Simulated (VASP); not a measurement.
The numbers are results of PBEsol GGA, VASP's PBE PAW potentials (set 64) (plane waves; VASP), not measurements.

VASP input:

**POSCAR**
```
MoSe2
1.0
  1.5897310241  -2.7534958215   0.0000000000
  1.5897310241   2.7534958215   0.0000000000
  0.0000000000   0.0000000000  11.9935346981
Mo Se
2 4
Cartesian
  1.5897310241   0.9178337762   2.9983836745
  1.5897310241  -0.9178337762   8.9951510236
  1.5897310241   0.9178337762  10.6738364568
  1.5897310241  -0.9178337762   4.6770691078
  1.5897310241  -0.9178337762   1.3196982413
  1.5897310241   0.9178337762   7.3164655903
```

### KPOINTS
```
K-points
0
Gamma
 8 8 2
```

### INCAR
```
# general
SYSTEM  = MoSe2
PREC    = Accurate
ENCUT   = 500   # plane-wave cut-off (eV)
LREAL   = .False.
LASPH   = .True.

# electronic loop
EDIFF   = 1E-6   # SCF stop (eV)
NELM    = 100   # most electronic steps
ALGO    = Normal
LMAXMIX = 4

# smearing
ISMEAR  = 0
SIGMA   = 0.05   # width (eV)

# functional
GGA     = PS   # PBEsol

# ions
IBRION  = 2   # conjugate gradients
NSW     = 40
ISIF    = 3
EDIFFG  = -0.02
PSTRESS = 200

# output
LWAVE   = .False.
LCHARG  = .False.
```

POTCAR, in this order: Mo_sv Se (PBE.64 set). Program: vasp_std.

What VASP printed:

**OSZICAR**
```
...
DAV:   5    -0.400328613702E+02    0.31295E-01   -0.13975E-01  1444   0.235E+00    0.239E+00
DAV:   6    -0.400338805058E+02   -0.10191E-02   -0.39159E-02  1393   0.907E-01    0.273E-01
DAV:   7    -0.400332099041E+02    0.67060E-03   -0.57144E-03  1401   0.470E-01    0.149E-01
DAV:   8    -0.400331480086E+02    0.61896E-04   -0.44444E-04  1412   0.111E-01    0.743E-02
DAV:   9    -0.400331470108E+02    0.99778E-06   -0.32266E-05  1457   0.378E-02    0.137E-02
DAV:  10    -0.400331459255E+02    0.10853E-05   -0.64233E-06  1324   0.120E-02    0.622E-03
DAV:  11    -0.400331455257E+02    0.39980E-06   -0.52557E-07   767   0.394E-03
   2 F= -.28889599E+02 E0= -.28889134E+02  d E =0.867526E+00
       N       E                     dE             d eps       ncg     rms          rms(c)
DAV:   1    -0.494663331363E+02   -0.94332E+01   -0.16792E+02  1284   0.107E+02    0.248E+01
DAV:   2    -0.455008855260E+02    0.39654E+01   -0.77500E+01  1401   0.518E+01    0.963E+00
DAV:   3    -0.425864969951E+02    0.29144E+01   -0.17487E+01  1369   0.185E+01    0.565E+00
DAV:   4    -0.424754733455E+02    0.11102E+00   -0.12294E+00  1275   0.623E+00    0.155E+00
DAV:   5    -0.424367881636E+02    0.38685E-01   -0.26225E-01  1376   0.283E+00    0.713E-01
DAV:   6    -0.424385033716E+02   -0.17152E-02   -0.19115E-02  1473   0.791E-01    0.347E-01
DAV:   7    -0.424389902331E+02   -0.48686E-03   -0.85869E-04  1429   0.160E-01    0.179E-01
DAV:   8    -0.424390065009E+02   -0.16268E-04   -0.85670E-04  1496   0.134E-01    0.400E-02
DAV:   9    -0.424390087986E+02   -0.22976E-05   -0.42217E-05  1388   0.324E-02    0.978E-03
DAV:  10    -0.424390089464E+02   -0.14780E-06   -0.32531E-06  1253   0.915E-03
   3 F= -.29915005E+02 E0= -.29915005E+02  d E =-.157880E+00
       N       E                     dE             d eps       ncg     rms          rms(c)
DAV:   1    -0.424185215098E+02    0.20487E-01   -0.38778E-02  1268   0.159E+00    0.484E-01
DAV:   2    -0.424173545129E+02    0.11670E-02   -0.10679E-02  1378   0.649E-01    0.113E-01
DAV:   3    -0.424170234175E+02    0.33110E-03   -0.29002E-03  1340   0.228E-01    0.638E-02
DAV:   4    -0.424169562337E+02    0.67184E-04   -0.37184E-04  1398   0.121E-01    0.253E-02
DAV:   5    -0.424169593746E+02   -0.31408E-05   -0.44461E-05  1553   0.373E-02    0.310E-02
DAV:   6    -0.424169602650E+02   -0.89042E-06   -0.14999E-05  1281   0.182E-02    0.459E-03
DAV:   7    -0.424169600756E+02    0.18939E-06   -0.18171E-06   806   0.962E-03
   4 F= -.29915305E+02 E0= -.29915305E+02  d E =-.158180E+00
       N       E                     dE             d eps       ncg     rms          rms(c)
DAV:   1    -0.424195672698E+02   -0.26070E-02   -0.74089E+00  1324   0.181E+01    0.302E+00
DAV:   2    -0.423048487700E+02    0.11472E+00   -0.74914E-01  1384   0.566E+00    0.127E+00
DAV:   3    -0.422803869959E+02    0.24462E-01   -0.11453E-01  1540   0.147E+00    0.719E-01
DAV:   4    -0.422757772582E+02    0.46097E-02   -0.28199E-02  1445   0.104E+00    0.730E-01
DAV:   5    -0.422749463805E+02    0.83088E-03   -0.49466E-03  1552   0.334E-01    0.113E-01
DAV:   6    -0.422749216508E+02    0.24730E-04   -0.58175E-04  1324   0.149E-01    0.252E-02
DAV:   7    -0.422749152869E+02    0.63639E-05   -0.40141E-05  1482   0.287E-02    0.650E-03
DAV:   8    -0.422749151342E+02    0.15269E-06   -0.23416E-06  1074   0.854E-03
   5 F= -.29978747E+02 E0= -.29978747E+02  d E =-.634418E-01
       N       E                     dE             d eps       ncg     rms          rms(c)
DAV:   1    -0.422371183436E+02    0.37797E-01   -0.41666E-01  1317   0.430E+00    0.705E-01
DAV:   2    -0.422307073593E+02    0.64110E-02   -0.44236E-02  1385   0.137E+00    0.307E-01
DAV:   3    -0.422292507080E+02    0.14567E-02   -0.71800E-03  1555   0.364E-01    0.166E-01
DAV:   4    -0.422289761795E+02    0.27453E-03   -0.16727E-03  1437   0.254E-01    0.169E-01
DAV:   5    -0.422289395768E+02    0.36603E-04   -0.24136E-04  1560   0.747E-02    0.286E-02
DAV:   6    -0.422289379369E+02    0.16399E-05   -0.36414E-05  1345   0.363E-02    0.651E-03
DAV:   7    -0.422289374182E+02    0.51867E-06   -0.21693E-06  1087   0.708E-03
   6 F= -.29981090E+02 E0= -.29981090E+02  d E =-.657845E-01
       N       E                     dE             d eps       ncg     rms          rms(c)
DAV:   1    -0.422578573653E+02   -0.28919E-01   -0.23198E+00  1255   0.975E+00    0.122E+00
DAV:   2    -0.422299709777E+02    0.27886E-01   -0.26347E-01  1546   0.275E+00    0.803E-01
DAV:   3    -0.422212833421E+02    0.86876E-02   -0.39120E-02  1409   0.103E+00    0.305E-01
DAV:   4    -0.422188199685E+02    0.24634E-02   -0.10118E-02  1426   0.561E-01    0.120E-01
DAV:   5    -0.422187942427E+02    0.25726E-04   -0.60932E-04  1345   0.131E-01    0.498E-02
DAV:   6    -0.422187872556E+02    0.69871E-05   -0.63497E-05  1563   0.393E-02    0.280E-02
DAV:   7    -0.422187874570E+02   -0.20140E-06   -0.29949E-06  1122   0.971E-03
   7 F= -.29993783E+02 E0= -.29993781E+02  d E =-.126934E-01
       N       E                     dE             d eps       ncg     rms          rms(c)
DAV:   1    -0.422164779317E+02    0.23093E-02   -0.34522E-01  1255   0.377E+00    0.476E-01
DAV:   2    -0.422123406239E+02    0.41373E-02   -0.39753E-02  1546   0.107E+00    0.310E-01
DAV:   3    -0.422110280740E+02    0.13125E-02   -0.59096E-03  1401   0.399E-01    0.118E-01
DAV:   4    -0.422106607931E+02    0.36728E-03   -0.15000E-03  1426   0.217E-01    0.464E-02
DAV:   5    -0.422106574019E+02    0.33912E-05   -0.89872E-05  1360   0.507E-02    0.196E-02
DAV:   6    -0.422106564936E+02    0.90836E-06   -0.92688E-06  1350   0.153E-02
   8 F= -.29994781E+02 E0= -.29994772E+02  d E =-.136919E-01
       N       E                     dE             d eps       ncg     rms          rms(c)
DAV:   1    -0.422113517798E+02   -0.69438E-03   -0.17773E-03  1255   0.271E-01    0.338E-02
DAV:   2    -0.422113313476E+02    0.20432E-04   -0.21430E-04  1553   0.784E-02    0.225E-02
DAV:   3    -0.422113241119E+02    0.72357E-05   -0.31336E-05  1371   0.288E-02    0.862E-03
DAV:   4    -0.422113221396E+02    0.19723E-05   -0.76895E-06  1355   0.157E-02    0.347E-03
DAV:   5    -0.422113221254E+02    0.14224E-07   -0.41707E-07   641   0.364E-03
   9 F= -.29994784E+02 E0= -.29994776E+02  d E =-.136948E-01
       N       E                     dE             d eps       ncg     rms          rms(c)
DAV:   1    -0.421929426215E+02    0.18380E-01   -0.36113E-02  1289   0.152E+00    0.474E-01
DAV:   2    -0.421920064982E+02    0.93612E-03   -0.10304E-02  1406   0.617E-01    0.110E-01
DAV:   3    -0.421917044415E+02    0.30206E-03   -0.34584E-03  1376   0.250E-01    0.840E-02
DAV:   4    -0.421916198620E+02    0.84579E-04   -0.41315E-04  1422   0.124E-01    0.154E-02
DAV:   5    -0.421916215738E+02   -0.17118E-05   -0.47592E-05  1575   0.390E-02    0.242E-02
DAV:   6    -0.421916231979E+02   -0.16241E-05   -0.94655E-06  1242   0.169E-02    0.484E-03
DAV:   7    -0.421916231258E+02    0.72124E-07   -0.15750E-06   740   0.911E-03
  10 F= -.29994631E+02 E0= -.29994620E+02  d E =0.153496E-03
       N       E                     dE             d eps       ncg     rms          rms(c)
DAV:   1    -0.422061852863E+02   -0.14562E-01   -0.17795E-02  1282   0.107E+00    0.332E-01
DAV:   2    -0.422057284872E+02    0.45680E-03   -0.51919E-03  1421   0.436E-01    0.785E-02
DAV:   3    -0.422055711139E+02    0.15737E-03   -0.17487E-03  1377   0.178E-01    0.596E-02
DAV:   4    -0.422055274098E+02    0.43704E-04   -0.20505E-04  1437   0.878E-02    0.107E-02
DAV:   5    -0.422055258497E+02    0.15601E-05   -0.23712E-05  1576   0.274E-02    0.168E-02
DAV:   6    -0.422055241219E+02    0.17279E-05   -0.45472E-06  1118   0.118E-02    0.326E-03
DAV:   7    -0.422055239536E+02    0.16823E-06   -0.78444E-07   648   0.651E-03
  11 F= -.29994817E+02 E0= -.29994807E+02  d E =-.322757E-04
```

OUTCAR:
```
------------------------ aborting loop because EDIFF is reached ----------------------------------------
  FORCE on cell =-STRESS in cart. coord.  units (eV):
  Direction    XX          YY          ZZ          XY          YZ          ZX
  --------------------------------------------------------------------------------------
  Total       12.2418854     12.2418993     12.2063353     -0.0000000     -0.0000000     -0.0000000
  in kB      200.5106678    200.5108967    199.9283908     -0.0000000     -0.0000000     -0.0000000
  external PRESSURE =       0.3166517 kB  Pullay stress =     200.0000000 kB
  volume of cell :       97.82
      direct lattice vectors                 reciprocal lattice vectors
     1.555774957 -2.694682810  0.000000000     0.321383242 -0.185550595  0.000000000
     1.555774957  2.694682810 -0.000000000     0.321383242  0.185550595  0.000000000
    -0.000000000  0.000000000 11.666403242    -0.000000000  0.000000000  0.085716221
  FREE ENERGIE OF THE ION-ELECTRON SYSTEM (eV)
  ---------------------------------------------------
  free  energy   TOTEN  =       -42.2055239536 eV

  energy  without entropy=      -42.2055054768  energy(sigma->0) =      -42.20551472
  enthalpy is  TOTEN    =       -29.9948166587 eV   P V=       12.2107072950

 reached required accuracy - stopping structural energy minimisation
```
(Selected blocks of OUTCAR.)

### CONTCAR
```
MoSe2
   1.00000000000000
     1.5557749574434325   -2.6946828096060242    0.0000000000000000
     1.5557749574434325    2.6946828096060242   -0.0000000000000000
    -0.0000000000000000    0.0000000000000000   11.6664032416385304
  Mo              Se
     2     4
Direct
     0.3333330000000032    0.6666669999999968    0.2500000000000000
     0.6666669999999968    0.3333330000000032    0.7500000000000000
     0.3333330000000032    0.6666669999999968    0.8944064582842024
     0.6666669999999968    0.3333330000000032    0.3944064582842021
     0.6666669999999968    0.3333330000000032    0.1055935417157978
     0.3333330000000032    0.6666669999999968    0.6055935417157976
```

Energy and stress use the plane-wave basis of the starting cell. Without a dispersion term in the relaxation, distances and binding between the weakly bound layers, chains or molecules are unreliable, and so is what depends on them.

The compound is MoSe2 in the 2H layered structure. This run relaxes it under an external pressure of 20 GPa. Symmetry was kept, so distortions that lower it aren't found.
